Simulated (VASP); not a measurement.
# SnAs (Fm-3m) in VASP: further runs, part 2 of 2

VASP 6.6.1.

## 3. Electric field gradients, r2SCAN (22.92 Å³/atom)

This run uses another cell than the first one, of 22.92 Å³/atom.

Contents of POSCAR:

```
SnAs
1.0
    0.0000000000      2.8405000000      2.8405000000
    2.8405000000      0.0000000000      2.8405000000
    2.8405000000      2.8405000000      0.0000000000
Sn As
1 1
Direct
    0.0000000000      0.0000000000      0.0000000000
    0.5000000000      0.5000000000      0.5000000000
```

Contents of INCAR.step1:

```
PREC = Accurate
ENCUT = 520
ISMEAR = -1
SIGMA = 0.05
LREAL = F
LASPH = T
NELM = 60
NBANDS = 16
GGA = PE
ALGO = Normal
EDIFF = 1E-4
LWAVE = T
LCHARG = F
```

Contents of INCAR.step2:

```
PREC = Accurate
ENCUT = 520
EDIFF = 1E-8
ISMEAR = -1
SIGMA = 0.05
LREAL = F
LASPH = T
NELM = 60
ALGO = Normal
ISIF = 2
LWAVE = F
LCHARG = F
METAGGA = R2SCAN
LMIXTAU = T
LEFG = T
NBANDS = 16
ISTART = 1
```

Contents of KPOINTS:

```
Automatic mesh
0
Gamma
  11 11 11
```

Potentials or basis: VASP PAW PBE potentials, release 64 (Sn_d, As).

The run is started by

```sh
$ cat potpaw_PBE.64/Sn_d/POTCAR potpaw_PBE.64/As/POTCAR > POTCAR
$ cp INCAR.step1 INCAR
$ mpirun -np 1 vasp_std > vasp.out
$ cp INCAR.step2 INCAR
$ mpirun -np 1 vasp_std > vasp.out
```

OUTCAR:

```text
PREC = Accurate
   ENCUT = 520
   EDIFF = 1E-8
   ISMEAR = -1
   LREAL = F
   LASPH = T
   NELM = 60
   ISIF = 2
   METAGGA = R2SCAN
   ISTART = 1

 ion  position               nearest neighbor table
   1  0.000  0.000  0.000-   2 2.84   2 2.84   2 2.84   2 2.84   2 2.84   2 2.84
   2  0.500  0.500  0.500-   1 2.84   1 2.84   1 2.84   1 2.84   1 2.84   1 2.84

  LATTYP: Found a face centered cubic cell.
 ALAT       =     5.6810000000

  Lattice vectors:

 A1 = (   0.0000000000,   2.8405000000,   2.8405000000)
 A2 = (   2.8405000000,   0.0000000000,   2.8405000000)
 A3 = (   2.8405000000,   2.8405000000,   0.0000000000)

Analysis of symmetry for initial positions (statically):
=====================================================================
 Subroutine PRICEL returns:
 Original cell was already a primitive cell.

 Routine SETGRP: Setting up the symmetry group for a
 face centered cubic supercell.

 Subroutine GETGRP returns: Found 48 space group operations
 (whereof 48 operations were pure point group operations)
 out of a pool of 48 trial point group operations.

The static configuration has the point symmetry O_h .

Analysis of symmetry for dynamics (positions and initial velocities):
=====================================================================
 Subroutine PRICEL returns:
 Original cell was already a primitive cell.

 Routine SETGRP: Setting up the symmetry group for a
 face centered cubic supercell.

 Subroutine GETGRP returns: Found 48 space group operations
 (whereof 48 operations were pure point group operations)
 out of a pool of 48 trial point group operations.

The dynamic configuration has the point symmetry O_h .

 Subroutine INISYM returns: Found 48 space group operations
 (whereof 48 operations are pure point group operations),
 and found     1 'primitive' translations

----------------------------------------------------------------------------------------

                                     Primitive cell

  volume of cell :      45.8368

  direct lattice vectors                    reciprocal lattice vectors
     0.000000000  2.840500000  2.840500000    -0.176025348  0.176025348  0.176025348
     2.840500000  0.000000000  2.840500000     0.176025348 -0.176025348  0.176025348
     2.840500000  2.840500000  0.000000000     0.176025348  0.176025348 -0.176025348

  length of vectors
     4.017073624  4.017073624  4.017073624     0.304884846  0.304884846  0.304884846

  position of ions in fractional coordinates (direct lattice)
     0.000000000  0.000000000  0.000000000
     0.500000000  0.500000000  0.500000000

  ion indices of the primitive-cell ions
   primitive index   ion index
                 1           1
                 2           2

----------------------------------------------------------------------------------------

 KPOINTS: Automatic mesh

Automatic generation of k-mesh.
 Grid dimensions read from file:
 generate k-points for:   11   11   11

 Generating k-lattice:

  Cartesian coordinates                     Fractional coordinates (reciprocal lattice)
[... 71 lines left out ...]
   NELECT =      19.0000    total number of electrons
   NUPDOWN=      -1.0000    fix difference up-down
   EMIN   =  10.00;   EMAX   =-10.00  energy-range for DOS
   EFERMI =   0.00;   METHOD = LEGACY
   ISMEAR =    -1;   SIGMA  =   0.05  broadening in eV -4-tet -1-fermi 0-gaus
   EFERMI_NEDOS =   21; number of points for ismear=-14 and -15
   IALGO  =     38    algorithm
   IMIX   =      4    mixing-type and parameters
     AMIX     =   0.40;   BMIX     =  1.00
     AMIX_MAG =   1.60;   BMIX_MAG =  1.00
  volume/ion in A,a.u.               =      22.92       154.66
  Fermi-wavevector in a.u.,A,eV,Ry     =   1.220641  2.306677 20.272193  1.489964
  Thomas-Fermi vector in A             =   2.355851
   LORBIT       =      0    0 simple, 1 ext, 2 COOP (PROOUT), +10 PAW based schemes
   METAGGA = R2SCAN    functional components
   LHFCALC =     F    Hartree Fock is set to
   AEXX    =    0.0000 exact exchange contribution
   IVDW    =     0    specifies the selected vdW correction
   LEPSILON=     F    determine dielectric tensor
   LRPA    =     F    only Hartree local field effects (RPA)
 non-spin polarized calculation
  energy-cutoff  :      520.00
  volume of cell :       45.84
 maximum number of plane-waves:      1252
 NGX is ok and might be reduce to    30
   NGX = 15   NGY = 15   NGZ = 15

 number of electron      18.9999997 magnetization

 Free energy of the ion-electron system (eV)
  ---------------------------------------------------
  ext. energy  EPLUGINS =         0.00000000
  ---------------------------------------------------
  free energy    TOTEN  =       -39.54490393 eV

  energy without entropy =      -39.54062340  energy(sigma->0) =      -39.54276367

 E-fermi :   7.3838     XC(G=0): -11.0840

 val. band max:        7.3801960198   @ k =  -0.3636   0.1818   0.0000
 cond. band min:       7.3947481528   @ k =  -0.2727   0.3636   0.0909
 fundamental gap:      0.0145521330
 Fermi energy:         7.3838316316

 k-point     1 :       0.0000    0.0000    0.0000
  band No.  band energies     occupation
      1     -15.0853      2.00000
      2     -15.0853      2.00000
      3     -15.0650      2.00000
      4     -15.0650      2.00000
      5     -15.0650      2.00000
      6      -6.7293      2.00000
[... 433 lines left out ...]
      3     -15.0617      2.00000
      4     -15.0535      2.00000
      5     -15.0483      2.00000
      6      -5.6353      2.00000
[... 8 lines left out ...]
     15      15.0565      0.00000
     16      17.9489      0.00000

 [... further k-points ...]

------------------------ aborting loop because EDIFF is reached ----------------------------------------

  FORCE on cell =-STRESS in cart. coord.  units (eV):
  Direction    XX          YY          ZZ          XY          YZ          ZX
  --------------------------------------------------------------------------------------
  -------------------------------------------------------------------------------------
  Total        0.8204304      0.8204304      0.8204304      0.0000000      0.0000000     -0.0000000
  in kB       28.6772786     28.6772786     28.6772786      0.0000000      0.0000000     -0.0000000
  external PRESSURE =      28.6772786 kB  Pullay stress =       0.0000000 kB

 VOLUME and BASIS-vectors are now :
 -----------------------------------------------------------------------------
  energy-cutoff  :      520.00
  volume of cell :       45.84
      direct lattice vectors                 reciprocal lattice vectors
     0.000000000  2.840500000  2.840500000    -0.176025348  0.176025348  0.176025348
     2.840500000  0.000000000  2.840500000     0.176025348 -0.176025348  0.176025348
     2.840500000  2.840500000  0.000000000     0.176025348  0.176025348 -0.176025348

 POSITION                                       TOTAL-FORCE (eV/Angst)
 -----------------------------------------------------------------------------------
      0.00000      0.00000      0.00000        -0.000000      0.000000     -0.000000
      2.84050      2.84050      2.84050         0.000000     -0.000000      0.000000
 -----------------------------------------------------------------------------------
    total drift:                               -0.000000      0.000000      0.000000

  FREE ENERGIE OF THE ION-ELECTRON SYSTEM (eV)
  ---------------------------------------------------
  free  energy   TOTEN  =       -39.5449039329 eV

  energy  without entropy=      -39.5406234016  energy(sigma->0) =      -39.54276367

 Electric field gradients (V/A^2)
---------------------------------------------------------------------
 ion       V_xx      V_yy      V_zz      V_xy      V_xz      V_yz
---------------------------------------------------------------------
   1       0.000     0.000     0.000     0.001     0.001     0.001
   2       0.000    -0.000    -0.000     0.000     0.000     0.000
---------------------------------------------------------------------

 Electric field gradients after diagonalization (V/A^2)
 (convention: |V_zz| > |V_xx| > |V_yy|)
----------------------------------------------------------------------
 ion       V_xx      V_yy      V_zz     asymmetry (V_yy - V_xx)/ V_zz
----------------------------------------------------------------------
   1      -0.001    -0.001     0.002       0.000
   2      -0.000    -0.000     0.000       0.000
----------------------------------------------------------------------

           NMR quadrupolar parameters

 Cq : quadrupolar parameter    Cq=e*Q*V_zz/h
 eta: asymmetry parameters     (V_yy - V_xx)/ V_zz
 Q  : nuclear electric quadrupole moment in mb (millibarn)
----------------------------------------------------------------------
 ion       Cq(MHz)       eta       Q (mb)
----------------------------------------------------------------------
   1       0.000       0.000       1.000
   2       0.000       0.000       1.000
----------------------------------------------------------------------
```

OUTCAR.step1:

```text
PREC = Accurate
   ENCUT = 520
   ISMEAR = -1
   LREAL = F
   LASPH = T
   NELM = 60
[... 675 lines left out ...]
 -----------------------------------------------------------------------------------
      0.00000      0.00000      0.00000         0.000000      0.000000      0.000000
      2.84050      2.84050      2.84050        -0.000000     -0.000000     -0.000000
 -----------------------------------------------------------------------------------
    total drift:                               -0.000000      0.000000      0.000000

  FREE ENERGIE OF THE ION-ELECTRON SYSTEM (eV)
  ---------------------------------------------------
  free  energy   TOTEN  =        -8.5979867146 eV

  energy  without entropy=       -8.5938160819  energy(sigma->0) =       -8.59590140
```

OSZICAR.step1:

```text
N       E                     dE             d eps       ncg     rms          rms(c)
DAV:   1     0.115589344467E+03    0.11559E+03   -0.90184E+03  1840   0.146E+03
DAV:   2     0.624464375971E+00   -0.11496E+03   -0.11138E+03  1984   0.366E+02
DAV:   3    -0.849220258829E+01   -0.91167E+01   -0.90546E+01  2256   0.839E+01
DAV:   4    -0.869686715575E+01   -0.20466E+00   -0.20463E+00  2120   0.136E+01
DAV:   5    -0.870343519974E+01   -0.65680E-02   -0.65679E-02  2448   0.233E+00    0.283E+00
DAV:   6    -0.860269211706E+01    0.10074E+00   -0.19316E-01  2680   0.420E+00    0.167E+00
DAV:   7    -0.859745455435E+01    0.52376E-02   -0.50640E-02  2392   0.155E+00    0.578E-01
DAV:   8    -0.859790917691E+01   -0.45462E-03   -0.45277E-03  2328   0.710E-01    0.652E-02
DAV:   9    -0.859798671460E+01   -0.77538E-04   -0.33647E-04  2296   0.227E-01
   1 F= -.85979867E+01 E0= -.85959014E+01  d E =-.417063E-02
```

Run time: 93 s. Hardware: 1 thread of Intel Xeon 6975P-C (Granite Rapids), shared host; peak memory 0.19 GiB.

Results:

* Free energy: -39.5449 eV
* Pressure: 2.9 GPa
* Band gap on the k mesh: zero (an odd number of electrons rules out a gap without spin polarisation)
* Largest electric field gradient by atom: under 0.05 V/Å² on every atom

Caveat: the PAW data sets were made with another functional, which shifts forces and pressure a little; spin-orbit coupling is left out, which moves the levels of the heavy elements; an odd number of electrons without spin polarisation forces a metal; a magnetic or distorted state may lie lower.

## 4. Electric field gradients, r2SCAN (16.04 Å³/atom)

This run uses another cell than the first one, of 16.04 Å³/atom.

Contents of POSCAR:

```
SnAs
1.0
    0.0000000000      2.5220913170      2.5220913170
    2.5220913170      0.0000000000      2.5220913170
    2.5220913170      2.5220913170      0.0000000000
Sn As
1 1
Direct
    0.0000000000      0.0000000000      0.0000000000
    0.5000000000      0.5000000000      0.5000000000
```

Contents of INCAR.step1:

```
SYSTEM = SnAs
  PREC = Accurate
  ENCUT = 440
  ISMEAR = -1
  SIGMA = 0.05
  LREAL = .FALSE.
  LASPH = .TRUE.
  NELM = 120
  NBANDS = 16
  GGA = PE
  ALGO = Normal
  EDIFF = 1E-5
  LWAVE = .TRUE.
  LCHARG = .FALSE.
  GGA_COMPAT = .FALSE.
```

Contents of INCAR.step2:

```
SYSTEM = SnAs
  PREC = Accurate
  ENCUT = 440
  EDIFF = 1E-8
  ISMEAR = -1
  SIGMA = 0.05
  LREAL = .FALSE.
  LASPH = .TRUE.
  NELM = 120
  ALGO = Normal
  ISIF = 2
  LWAVE = .FALSE.
  LCHARG = .FALSE.
  METAGGA = R2SCAN
  LMIXTAU = .TRUE.
  LEFG = .TRUE.
  NBANDS = 16
  ISTART = 1
  GGA_COMPAT = .FALSE.
```

Contents of KPOINTS:

```
Automatic mesh
0
G
  11 11 11
  0 0 0
```

Potentials or basis: VASP PAW PBE potentials, release 64 (Sn_d, As).

The run is started by

```sh
$ cat potpaw_PBE.64/Sn_d/POTCAR potpaw_PBE.64/As/POTCAR > POTCAR
$ cp INCAR.step1 INCAR
$ mpirun -np 1 vasp_std > vasp.out
$ cp INCAR.step2 INCAR
$ mpirun -np 1 vasp_std > vasp.out
```

OUTCAR:

```text
SYSTEM = SnAs
   PREC = Accurate
   ENCUT = 440
   EDIFF = 1E-8
   ISMEAR = -1
   LREAL = .FALSE.
   LASPH = .TRUE.
   NELM = 120
   ISIF = 2
   METAGGA = R2SCAN
   ISTART = 1

 ion  position               nearest neighbor table
   1  0.000  0.000  0.000-   2 2.52   2 2.52   2 2.52   2 2.52   2 2.52   2 2.52
   2  0.500  0.500  0.500-   1 2.52   1 2.52   1 2.52   1 2.52   1 2.52   1 2.52

  LATTYP: Found a face centered cubic cell.
 ALAT       =     5.0441826340

  Lattice vectors:

 A1 = (   0.0000000000,   2.5220913170,   2.5220913170)
 A2 = (   2.5220913170,   0.0000000000,   2.5220913170)
 A3 = (   2.5220913170,   2.5220913170,   0.0000000000)
[... 667 lines left out ...]
  free  energy   TOTEN  =       -37.1677059448 eV

  energy  without entropy=      -37.1631106819  energy(sigma->0) =      -37.16540831

 Electric field gradients (V/A^2)
---------------------------------------------------------------------
 ion       V_xx      V_yy      V_zz      V_xy      V_xz      V_yz
---------------------------------------------------------------------
   1       0.000     0.000    -0.000     0.002     0.002     0.002
   2       0.000    -0.000    -0.000    -0.000    -0.000    -0.000
---------------------------------------------------------------------

 Electric field gradients after diagonalization (V/A^2)
 (convention: |V_zz| > |V_xx| > |V_yy|)
----------------------------------------------------------------------
 ion       V_xx      V_yy      V_zz     asymmetry (V_yy - V_xx)/ V_zz
----------------------------------------------------------------------
   1      -0.002    -0.002     0.005       0.000
   2       0.000     0.000    -0.000       0.000
----------------------------------------------------------------------

           NMR quadrupolar parameters

 Cq : quadrupolar parameter    Cq=e*Q*V_zz/h
 eta: asymmetry parameters     (V_yy - V_xx)/ V_zz
 Q  : nuclear electric quadrupole moment in mb (millibarn)
----------------------------------------------------------------------
 ion       Cq(MHz)       eta       Q (mb)
----------------------------------------------------------------------
   1       0.000       0.000       1.000
   2      -0.000       0.000       1.000
----------------------------------------------------------------------
```

OUTCAR.step1:

```text
SYSTEM = SnAs
   PREC = Accurate
   ENCUT = 440
   ISMEAR = -1
   LREAL = .FALSE.
   LASPH = .TRUE.
[... 676 lines left out ...]
      0.00000      0.00000      0.00000         0.000000      0.000000      0.000000
      2.52209      2.52209      2.52209        -0.000000      0.000000     -0.000000
 -----------------------------------------------------------------------------------
    total drift:                                0.000000     -0.000000     -0.000000

  FREE ENERGIE OF THE ION-ELECTRON SYSTEM (eV)
  ---------------------------------------------------
  free  energy   TOTEN  =        -6.0735775080 eV

  energy  without entropy=       -6.0694482894  energy(sigma->0) =       -6.07151290
```

OSZICAR.step1:

```text
N       E                     dE             d eps       ncg     rms          rms(c)
DAV:   1     0.112798292261E+03    0.11280E+03   -0.83768E+03  1904   0.151E+03
DAV:   2     0.123537652700E+01   -0.11156E+03   -0.10838E+03  2032   0.355E+02
DAV:   3    -0.614404322424E+01   -0.73794E+01   -0.73574E+01  2288   0.769E+01
DAV:   4    -0.627494483743E+01   -0.13090E+00   -0.13089E+00  2096   0.107E+01
DAV:   5    -0.627885320696E+01   -0.39084E-02   -0.39083E-02  2424   0.177E+00    0.537E+00
DAV:   6    -0.611584549352E+01    0.16301E+00   -0.16345E-01  2640   0.536E+00    0.325E+00
DAV:   7    -0.607572483947E+01    0.40121E-01   -0.91053E-02  2712   0.281E+00    0.727E-01
DAV:   8    -0.607355979685E+01    0.21650E-02   -0.85802E-03  2392   0.126E+00    0.122E-01
DAV:   9    -0.607358960038E+01   -0.29804E-04   -0.36673E-04  2384   0.253E-01    0.715E-02
DAV:  10    -0.607357809116E+01    0.11509E-04   -0.50645E-05  2488   0.126E-01    0.220E-02
DAV:  11    -0.607357750799E+01    0.58317E-06   -0.17321E-05  1680   0.689E-02
   1 F= -.60735775E+01 E0= -.60715129E+01  d E =-.412922E-02
```

Wall time 1.7 min (1 thread of Intel Xeon (Emerald Rapids), shared host); peak memory 0.16 GiB.

What came out:

| Item | Value |
| --- | --- |
| Free energy | -37.1677 eV |
| Pressure | 71.7 GPa |
| Band gap on the k mesh | zero (an odd number of electrons rules out a gap without spin polarisation) |
| Largest electric field gradient by atom | under 0.05 V/Å² on every atom |

Caveat: the cell stands under pressure; the PAW data sets were made with another functional, which shifts forces and pressure a little; spin-orbit coupling is left out, which moves the levels of the heavy elements; an odd number of electrons without spin polarisation forces a metal; a magnetic or distorted state may lie lower.

## 5. Summary

| cell | cutoff (eV) | gap on the mesh (eV) | pressure (GPa) |
| --- | --- | --- | --- |
| a = 3.878 Å, angles 60.0°, 2 atoms | 520 | none | 14.4 |
| a = 4.017 Å, angles 60.0°, 2 atoms | 520 | none | 2.9 |
| a = 3.567 Å, angles 60.0°, 2 atoms | 440 | none | 71.7 |

Alike in all rows: task electric field gradients; level r2SCAN; potentials or basis VASP PAW PBE potentials, release 64 (Sn_d, As); no spin polarisation; k mesh 11 × 11 × 11; smearing fermi-dirac 0.05 eV.

Caveats: the PAW data sets were made with another functional, which shifts forces and pressure a little; spin-orbit coupling is left out, which moves the levels of the heavy elements; an odd number of electrons without spin polarisation forces a metal; a magnetic or distorted state may lie lower; the cell stands under pressure (at least some runs).

Total energies depend on the potentials used, so only differences within one code and one set of settings carry meaning.

The gap in the log of VASP goes by the Fermi energy; the results here count the filled bands.